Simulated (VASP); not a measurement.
All values below come from LDA (Ceperley-Alder, Perdew-Zunger), VASP's LDA PAW potentials (set 64) (plane waves; VASP).

A VASP calculation is set up with these files.

KPOINTS:
```
Regular mesh
0
G
15 15 15
0 0 0
```

### POSCAR
```
TiN
1.0
  0.0000000000   2.0881107318   2.0881107318
  2.0881107318   0.0000000000   2.0881107318
  2.0881107318   2.0881107318   0.0000000000
Ti N
1 1
Cartesian
  0.0000000000   0.0000000000   0.0000000000
  2.0881107318   2.0881107318   2.0881107318
```

**INCAR**
```
! general
SYSTEM   =  TiN
PREC     =  Accurate
ENCUT    =  620
LREAL    =  F   ! projection in real space or not
LASPH    =  T

! electronic loop
EDIFF    =  1E-6   ! SCF stop (eV)
NELM     =  100   ! most electronic steps
ALGO     =  Normal
LMAXMIX  =  4

! smearing
ISMEAR   =  1   ! Methfessel-Paxton
SIGMA    =  0.1

! ions
IBRION   =  2   ! conjugate gradients
NSW      =  40   ! most ionic steps
ISIF     =  3   ! ions, shape and volume
EDIFFG   =  -0.02   ! ionic stop

! output
LWAVE    =  F
LCHARG   =  F
```

POTCAR, in this order: Ti_sv N (LDA.64 set). Program: vasp_std.

The run wrote:

**OUTCAR**
```
 ion  position               nearest neighbor table
   1  0.000  0.000  0.000-   2 2.09   2 2.09   2 2.09   2 2.09   2 2.09   2 2.09
   2  0.500  0.500  0.500-   1 2.09   1 2.09   1 2.09   1 2.09   1 2.09   1 2.09
  LATTYP: Found a face centered cubic cell.
 ALAT       =     4.1762214636
 Subroutine PRICEL returns:
 Original cell was already a primitive cell.
 Subroutine GETGRP returns: Found 48 space group operations
The static configuration has the point symmetry O_h .
The dynamic configuration has the point symmetry O_h .
 Subroutine INISYM returns: Found 48 space group operations
 Subroutine IBZKPT returns following result:
 Found    120 irreducible k-points:

 Following reciprocal coordinates:
            Coordinates               Weight
  0.000000  0.000000  0.000000      1.000000
  0.066667  0.000000  0.000000      8.000000
  0.133333  0.000000  0.000000      8.000000
  0.200000  0.000000  0.000000      8.000000
  0.266667  0.000000  0.000000      8.000000
  0.333333  0.000000  0.000000      8.000000
  0.400000  0.000000  0.000000      8.000000
  0.466667  0.000000  0.000000      8.000000
  0.066667  0.066667  0.000000      6.000000
  0.133333  0.066667  0.000000     24.000000
  0.200000  0.066667  0.000000     24.000000
  0.266667  0.066667  0.000000     24.000000
  0.333333  0.066667  0.000000     24.000000
  0.400000  0.066667  0.000000     24.000000
  0.466667  0.066667  0.000000     24.000000
 -0.466667  0.066667  0.000000     24.000000
 -0.400000  0.066667  0.000000     24.000000
 -0.333333  0.066667  0.000000     24.000000
 -0.266667  0.066667  0.000000     24.000000
 -0.200000  0.066667  0.000000     24.000000
 -0.133333  0.066667  0.000000     24.000000
 -0.066667  0.066667  0.000000     12.000000
  0.133333  0.133333  0.000000      6.000000
  0.200000  0.133333  0.000000     24.000000
  0.266667  0.133333  0.000000     24.000000
  0.333333  0.133333  0.000000     24.000000
  0.400000  0.133333  0.000000     24.000000
  0.466667  0.133333  0.000000     24.000000
 -0.466667  0.133333  0.000000     24.000000
 -0.400000  0.133333  0.000000     24.000000
 -0.333333  0.133333  0.000000     24.000000
 -0.266667  0.133333  0.000000     24.000000
 -0.200000  0.133333  0.000000     24.000000
 -0.133333  0.133333  0.000000     12.000000
  0.200000  0.200000  0.000000      6.000000
  0.266667  0.200000  0.000000     24.000000
  0.333333  0.200000  0.000000     24.000000
  0.400000  0.200000  0.000000     24.000000
  0.466667  0.200000  0.000000     24.000000
 -0.466667  0.200000  0.000000     24.000000
   k-points           NKPTS =    120   k-points in BZ     NKDIM =    120   number of bands    NBANDS=     12
   number of dos      NEDOS =    301   number of ions     NIONS =      2
   total plane-waves  NPLWV =  13824
   dimension x,y,z NGX =    24 NGY =   24 NGZ =   24
   dimension x,y,z NGXF=    48 NGYF=   48 NGZF=   48
   ions per type =               1   1
   PREC   = accura    normal or accurate (medium, high low for compatibility)
   ISTART =      0    job   : 0-new  1-cont  2-samecut
   ICHARG =      2    charge: 1-file 2-atom 10-const
   ISPIN  =      1    spin polarized calculation?
   LNONCOLLINEAR =      F non collinear calculations
   LSORBIT =      F    spin-orbit coupling
   INIWAV =      1    electr: 0-lowe 1-rand  2-diag
   ENCUT  =  620.0 eV  45.57 Ry    6.75 a.u.   6.00  6.00  6.00*2*pi/ulx,y,z
   NELM   =    100;   NELMIN=  2; NELMDL= -5     # of ELM steps
   EDIFF  = 0.1E-05   stopping-criterion for ELM
   LREAL  =      F    real-space projection
   NLSPLINE    = F    spline interpolate recip. space projectors
   LMAXMIX     =    4 max onsite mixed and CHGCAR
...
```

### OSZICAR
```
       N       E                     dE             d eps       ncg     rms          rms(c)
DAV:   1     0.152569410168E+03    0.15257E+03   -0.98640E+03  2880   0.191E+03
DAV:   2    -0.134608038513E+02   -0.16603E+03   -0.15952E+03  3056   0.446E+02
DAV:   3    -0.261389228835E+02   -0.12678E+02   -0.12383E+02  3528   0.118E+02
DAV:   4    -0.267094469172E+02   -0.57052E+00   -0.56894E+00  3992   0.240E+01
DAV:   5    -0.267287167872E+02   -0.19270E-01   -0.19269E-01  3736   0.365E+00    0.192E+01
DAV:   6    -0.220222920844E+02    0.47064E+01   -0.30852E+01  3416   0.725E+01    0.691E+00
DAV:   7    -0.217125488395E+02    0.30974E+00   -0.32218E+00  3376   0.236E+01    0.523E+00
DAV:   8    -0.217551120660E+02   -0.42563E-01   -0.94461E-01  3092   0.139E+01    0.371E+00
DAV:   9    -0.216768498526E+02    0.78262E-01   -0.20582E-01  3108   0.715E+00    0.100E+00
DAV:  10    -0.216752138891E+02    0.16360E-02   -0.75878E-02  3096   0.423E+00    0.700E-01
DAV:  11    -0.216726691544E+02    0.25447E-02   -0.11066E-02  3052   0.166E+00    0.115E-01
DAV:  12    -0.216726107599E+02    0.58394E-04   -0.95312E-04  4452   0.446E-01    0.396E-02
DAV:  13    -0.216726023868E+02    0.83732E-05   -0.96865E-05  3468   0.137E-01    0.781E-03
DAV:  14    -0.216726025087E+02   -0.12190E-06   -0.32440E-06  3048   0.208E-02
   1 F= -.21672603E+02 E0= -.21672697E+02  d E =-.216726E+02
```

### OUTCAR
```
------------------------ aborting loop because EDIFF is reached ----------------------------------------
  FORCE on cell =-STRESS in cart. coord.  units (eV):
  Direction    XX          YY          ZZ          XY          YZ          ZX
  --------------------------------------------------------------------------------------
  Total       -0.0179779     -0.0179779     -0.0179779      0.0000000      0.0000000      0.0000000
  in kB       -1.5818231     -1.5818231     -1.5818231      0.0000000      0.0000000      0.0000000
  external PRESSURE =      -1.5818231 kB  Pullay stress =       0.0000000 kB
  volume of cell :       18.21
      direct lattice vectors                 reciprocal lattice vectors
     0.000000000  2.088110732  2.088110732    -0.239450903  0.239450903  0.239450903
     2.088110732  0.000000000  2.088110732     0.239450903 -0.239450903  0.239450903
     2.088110732  2.088110732  0.000000000     0.239450903  0.239450903 -0.239450903
 POSITION                                       TOTAL-FORCE (eV/Angst)
 -----------------------------------------------------------------------------------
      0.00000      0.00000      0.00000         0.000000     -0.000000      0.000000
      2.08811      2.08811      2.08811        -0.000000      0.000000      0.000000
 -----------------------------------------------------------------------------------
    total drift:                                0.000000     -0.000000     -0.000000
  FREE ENERGIE OF THE ION-ELECTRON SYSTEM (eV)
  ---------------------------------------------------
  free  energy   TOTEN  =       -21.6726025087 eV

  energy  without entropy=      -21.6728874804  energy(sigma->0) =      -21.67269750

 reached required accuracy - stopping structural energy minimisation
```
(Selected blocks of OUTCAR.)

### OUTCAR
```
 val. band max:       11.7470066770   @ k =  -0.0667   0.0667   0.0000

 cond. band min:      11.7780868224   @ k =  -0.4667   0.2667   0.0667


 Fermi energy:        11.7742746030

 k-point     1 :       0.0000    0.0000    0.0000
  band No.  band energies     occupation
      1     -45.2628      2.00000
      2     -21.5810      2.00000
      3     -21.5810      2.00000
      4     -21.5810      2.00000
      5      -5.2906      2.00000
      6       9.7669      2.00000
      7       9.7669      2.00000
      8       9.7669      2.00000
      9      11.1316      2.00000
     10      11.1316      2.00000
     11      11.1316      2.00000
     12      12.4161     -0.00000

 k-point     2 :       0.0667    0.0000    0.0000
  band No.  band energies     occupation
      1     -45.2574      2.00000
      2     -21.6174      2.00000
      3     -21.5839      2.00000
      4     -21.5839      2.00000
      5      -5.1948      2.00000
      6       9.2367      2.00000
      7       9.3575      2.00000
      8       9.3575      2.00000
      9      11.2734      2.00000
     10      11.2734      2.00000
     11      11.4207      2.00001
     12      12.8402     -0.00000

 k-point     3 :       0.1333    0.0000    0.0000
  band No.  band energies     occupation
      1     -45.2420      2.00000
      2     -21.7190      2.00000
      3     -21.5921      2.00000
      4     -21.5921      2.00000
      5      -4.9184      2.00000
      6       8.1935      2.00000
      7       8.5929      2.00000
      8       8.5929      2.00000
      9      11.5615      2.01035
     10      11.5615      2.01035
     11      11.8460      0.06860
     12      13.7701     -0.00000

 k-point     4 :       0.2000    0.0000    0.0000
  band No.  band energies     occupation
      1     -45.2193      2.00000
      2     -21.8657      2.00000
      3     -21.6041      2.00000
      4     -21.6041      2.00000
      5      -4.4920      2.00000
      6       7.0178      2.00000
...
```

The compound is TiN in the rock salt structure. It was relaxed first. The electron count is odd and the run is not spin-polarised, which forces a metal.
